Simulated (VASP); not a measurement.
# KYSe2 (chalcopyrite type (invented)) in VASP: notebook, part 2 of 2

VASP 6.6.1.

### Step 4. Single point, PBE (strain xx of -0.005, then relaxed in part)

INCAR

```
ALGO = Normal
EDIFF = 1E-7
ENCUT = 520
GGA = PE
ISIF = 2
ISMEAR = 0
LASPH = T
LCHARG = F
LREAL = F
LWAVE = F
NBANDS = 42
NELM = 80
PREC = Accurate
SIGMA = 0.01
```

KPOINTS

```
k-points
0
Gamma
  4 4 4
```

POSCAR

```
KYSe2
1.0
   -3.7850601078      3.8040805104      5.2782930982
    3.7850601078     -3.8040805104      5.2782930982
    3.7850601078      3.8040805104     -5.2782930982
K Y Se
2 2 4
Direct
   -0.0001654670     -0.0001654670      0.0000000000
    0.7501654670      0.2501654670      0.5000000000
    0.5001695417      0.5001695417      0.0000000000
    0.2498304583      0.7498304583      0.5000000000
    0.3750000000      0.8153289294     -0.0596710706
    0.8750000000      0.4346710706      0.0596710706
    0.1847908803      0.1250000000      0.5597908803
    0.5652091197      0.6250000000      0.4402091197
```

Potentials or basis: VASP PAW PBE potentials, release 64 (K_sv, Y_sv, Se).

Run with:

```sh
cat potpaw_PBE.64/K_sv/POTCAR potpaw_PBE.64/Y_sv/POTCAR potpaw_PBE.64/Se/POTCAR > POTCAR
mpirun -np 1 vasp_std > vasp.out
```

OUTCAR:

```text
EDIFF = 1E-7
   ENCUT = 520
   GGA = PE
   ISIF = 2
   ISMEAR = 0
   LASPH = T
   LREAL = F
   NELM = 80
   PREC = Accurate

 ion  position               nearest neighbor table
   1  1.000  1.000  0.000-   5 3.30   6 3.30   7 3.30   8 3.30
   2  0.750  0.250  0.500-   5 3.30   6 3.30   8 3.30   7 3.30
   3  0.500  0.500  0.000-   7 2.72   8 2.72   6 2.73   5 2.73
   4  0.250  0.750  0.500-   8 2.72   7 2.72   5 2.73   6 2.73
   5  0.375  0.815  0.940-   3 2.73   4 2.73   1 3.30   2 3.30
   6  0.875  0.435  0.060-   3 2.73   4 2.73   1 3.30   2 3.30
   7  0.185  0.125  0.560-   3 2.72   4 2.72   2 3.30   1 3.30
   8  0.565  0.625  0.440-   4 2.72   3 2.72   1 3.30   2 3.30

  LATTYP: Found a body centered orthorhombic cell.
 ALAT       =     7.5701202156
 B/A-ratio  =     1.0050251256
 C/A-ratio  =     1.3945070746

  Lattice vectors:

 A1 = (  -3.7850601078,   3.8040805104,   5.2782930982)
 A2 = (   3.7850601078,  -3.8040805104,   5.2782930982)
 A3 = (   3.7850601078,   3.8040805104,  -5.2782930982)

Analysis of symmetry for initial positions (statically):
=====================================================================
 Subroutine PRICEL returns:
 Original cell was already a primitive cell.

 Routine SETGRP: Setting up the symmetry group for a
 body centered orthorhombic supercell.

 Subroutine GETGRP returns: Found  4 space group operations
 (whereof  2 operations were pure point group operations)
 out of a pool of  8 trial point group operations.

The static configuration has the point symmetry C_2 .
 The point group associated with its full space group is D_2 .

Analysis of symmetry for dynamics (positions and initial velocities):
=====================================================================
 Subroutine PRICEL returns:
[... 135 lines left out ...]
     AMIX_MAG =   1.60;   BMIX_MAG =  1.00
  volume/ion in A,a.u.               =      38.00       256.44
  Fermi-wavevector in a.u.,A,eV,Ry     =   0.973889  1.840384 12.904581  0.948460
  Thomas-Fermi vector in A             =   2.104305
   LORBIT       =      0    0 simple, 1 ext, 2 COOP (PROOUT), +10 PAW based schemes
   GGA     = PE    functional components
   LHFCALC =     F    Hartree Fock is set to
   AEXX    =    0.0000 exact exchange contribution
   IVDW    =     0    specifies the selected vdW correction
   LEPSILON=     F    determine dielectric tensor
   LRPA    =     F    only Hartree local field effects (RPA)
 non-spin polarized calculation
 Gauss-broadening in eV      SIGMA  =   0.01
  energy-cutoff  :      520.00
  volume of cell :      304.00
 maximum number of plane-waves:      8208
   NGX = 27   NGY = 27   NGZ = 27

 number of electron      64.0000005 magnetization

 Free energy of the ion-electron system (eV)
  ---------------------------------------------------
  ext. energy  EPLUGINS =         0.00000000
  ---------------------------------------------------
  free energy    TOTEN  =       -41.40891154 eV

  energy without entropy =      -41.40891154  energy(sigma->0) =      -41.40891154

 E-fermi :  -0.3694     XC(G=0):  -7.4534

 val. band max:       -0.4406544090   @ k =   0.5000   0.5000   0.5000
 cond. band min:       2.3544971113   @ k =   0.0000   0.0000   0.0000
 fundamental gap:      2.7951515202
 Fermi energy:        -0.3693876534

 k-point     1 :       0.0000    0.0000    0.0000
  band No.  band energies     occupation
      1     -41.9759      2.00000
      2     -41.9738      2.00000
      3     -29.4629      2.00000
      4     -29.4594      2.00000
      5     -22.0482      2.00000
      6     -22.0178      2.00000
[... 799 lines left out ...]
     41       4.9818      0.00000
     42       4.9885      0.00000

------------------------ aborting loop because EDIFF is reached ----------------------------------------

  FORCE on cell =-STRESS in cart. coord.  units (eV):
  Direction    XX          YY          ZZ          XY          YZ          ZX
  --------------------------------------------------------------------------------------
  -------------------------------------------------------------------------------------
  Total        0.4284666      0.2102399      0.1553615      0.0000000      0.0000000      0.0000000
  in kB        2.2581440      1.1080255      0.8188001      0.0000000      0.0000000      0.0000000
  external PRESSURE =       1.3949899 kB  Pullay stress =       0.0000000 kB

 VOLUME and BASIS-vectors are now :
 -----------------------------------------------------------------------------
  energy-cutoff  :      520.00
  volume of cell :      304.00
      direct lattice vectors                 reciprocal lattice vectors
    -3.785060108  3.804080510  5.278293098     0.000000000  0.131437807  0.094727593
     3.785060108 -3.804080510  5.278293098     0.132098299  0.000000000  0.094727593
     3.785060108  3.804080510 -5.278293098     0.132098299  0.131437807  0.000000000

 POSITION                                       TOTAL-FORCE (eV/Angst)
 -----------------------------------------------------------------------------------
      0.00000      0.00000     10.55484        -0.000000     -0.000000     -0.000646
     -0.00000      3.80408      2.64089        -0.000000     -0.000000      0.000646
      0.00000      0.00000      5.28008        -0.000000     -0.000000      0.001806
      3.78506      0.00000      2.63736        -0.000000      0.000000     -0.001806
      5.22587      1.90204      1.31957        -0.005501      0.000000      0.000000
     -1.44081      1.90204      6.59787         0.005501      0.000000      0.000000
      1.89253      2.35694     -1.31957        -0.000000      0.004318      0.000000
      1.89253      1.44714      3.95872        -0.000000     -0.004318      0.000000
 -----------------------------------------------------------------------------------
    total drift:                                0.000000      0.000000      0.000001

  FREE ENERGIE OF THE ION-ELECTRON SYSTEM (eV)
  ---------------------------------------------------
  free  energy   TOTEN  =       -41.4089115394 eV

  energy  without entropy=      -41.4089115394  energy(sigma->0) =      -41.40891154
```

OSZICAR:

```text
N       E                     dE             d eps       ncg     rms          rms(c)
DAV:   1     0.439855946520E+03    0.43986E+03   -0.28088E+04  1512   0.134E+03
DAV:   2    -0.248255035333E+01   -0.44234E+03   -0.42562E+03  1858   0.328E+02
DAV:   3    -0.423821077744E+02   -0.39900E+02   -0.39656E+02  2144   0.793E+01
DAV:   4    -0.449228314008E+02   -0.25407E+01   -0.25327E+01  2510   0.181E+01
DAV:   5    -0.449978271249E+02   -0.74996E-01   -0.74973E-01  2064   0.285E+00    0.356E+01
DAV:   6    -0.414555742450E+02    0.35423E+01   -0.74660E+00  1786   0.968E+00    0.266E+01
DAV:   7    -0.415602243626E+02   -0.10465E+00   -0.57978E+00  2288   0.721E+00    0.921E+00
DAV:   8    -0.414596210969E+02    0.10060E+00   -0.22385E+00  1740   0.483E+00    0.154E+00
DAV:   9    -0.414044769331E+02    0.55144E-01   -0.31424E-01  1760   0.187E+00    0.642E-01
DAV:  10    -0.414077888584E+02   -0.33119E-02   -0.26438E-02  2100   0.549E-01    0.687E-01
DAV:  11    -0.414084194757E+02   -0.63062E-03   -0.59744E-03  2236   0.300E-01    0.139E-01
DAV:  12    -0.414088210950E+02   -0.40162E-03   -0.10567E-03  2342   0.106E-01    0.891E-02
DAV:  13    -0.414088827160E+02   -0.61621E-04   -0.25726E-04  2000   0.571E-02    0.293E-02
DAV:  14    -0.414089098191E+02   -0.27103E-04   -0.60514E-05  1936   0.298E-02    0.108E-02
DAV:  15    -0.414089113228E+02   -0.15037E-05   -0.39383E-06  2118   0.752E-03    0.688E-03
DAV:  16    -0.414089115483E+02   -0.22547E-06   -0.15336E-06  1876   0.471E-03    0.236E-03
DAV:  17    -0.414089114407E+02    0.10756E-06   -0.19785E-07  1496   0.179E-03    0.787E-04
DAV:  18    -0.414089115394E+02   -0.98649E-07   -0.12087E-08  1082   0.563E-04
   1 F= -.41408912E+02 E0= -.41408912E+02  d E =-.772151E-26
```

stdout:

```text
POSCAR found type information on POSCAR K Y Se
 POSCAR found :  3 types and       8 ions
 scaLAPACK will be used
 LDA part: xc-table for (Slater+PW92), standard interpolation
 POSCAR, INCAR and KPOINTS ok, starting setup
 FFT: planning ... GRIDC
 FFT: planning ... GRID_SOFT
 FFT: planning ... GRID
 WAVECAR not read
 entering main loop
```

It took 11 min on 1 thread of AMD EPYC 7R13, shared host; peak memory 0.54 GiB.

What came out:

```yaml
Free_energy: -41.4089 eV
Pressure: 0.1 GPa
Largest_force: 0.006 eV/Å
Band_gap_on_the_k_mesh: 2.80 eV, indirect (least direct gap 2.99 eV)
```

Forces on the atoms (eV/Å):
```
K    0.000  0.000 -0.001
K    0.000  0.000  0.001
Y    0.000  0.000  0.002
Y    0.000  0.000 -0.002
Se  -0.006  0.000  0.000
Se   0.006  0.000  0.000
Se   0.000  0.004  0.000
Se   0.000 -0.004  0.000
```

Caveat: the cell differs from its parent crystal (strain xx of -0.005, then relaxed in part).

### Step 5. Summary

| task | cell | gap on the mesh (eV) | pressure (GPa) |
| --- | --- | --- | --- |
| relaxation of the atoms | atoms relaxed from a = 7.518 Å, angles 119.2, 119.2, 91.4°, 8 atoms | 2.78 | 0.1 |
| relaxation of the atoms | atoms relaxed from a = 7.527 Å, angles 119.6, 119.3, 90.9°, 8 atoms | 2.80 | 0.1 |
| single point | a = 7.527 Å, angles 119.6, 119.3, 90.9°, 8 atoms | 2.80 | 0.1 |

Alike in all rows: level PBE; potentials or basis VASP PAW PBE potentials, release 64 (K_sv, Y_sv, Se); no spin polarisation; k mesh 4 × 4 × 4; cutoff (eV) 520; smearing gaussian 0.01 eV.

Absolute energies hang on the potentials; compare differences alone.
